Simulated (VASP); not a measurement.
A convergence study with VASP on PbS (rock salt): one setting is varied, all else stays as given below, so the limit is that of these other settings. Each run relaxes cell and ions from the cell shown.

```
CELL_PARAMETERS angstrom
      0.00000     2.97000     2.97000
      2.97000     0.00000     2.97000
      2.97000     2.97000     0.00000
ATOMIC_POSITIONS crystal
  Pb 0.00000 0.00000 0.00000
  S  0.50000 0.50000 0.50000
```

Calculation: LDA (Ceperley-Alder, Perdew-Zunger), VASP's LDA PAW potentials (set 64) (plane waves; VASP 6.6.1). The tightest run used: 550 eV cut-off, 12×12×12 Γ-centred mesh, Gaussian smearing of 0.050 eV, potentials Pb_d S.

Gaps are read on the run's mesh, which can miss a band edge.

```tsv
setting	relaxed volume (Å³/atom)	E (eV/atom)	gap on the mesh (eV)	irreducible k-points
2×2×2 mesh	28.462	-4.2941	0.178	3
3×3×3 mesh	24.500	-5.0735	2.128	4
4×4×4 mesh	24.838	-4.9920	0.032	8
5×5×5 mesh	24.892	-5.0094	1.205	10
```

Q: These are the cheaper rows. Estimate the results at 12×12×12 mesh, and how far the last row shown lies from them.

A: 
```tsv
quantity	tightest run	last row shown is off by
relaxed volume (Å³/atom)	25.007	-0.115
E (eV/atom)	-4.9994	-0.0100
gap on the mesh (eV)	0.044	1.161
```

The compound is PbS in the rock salt structure.
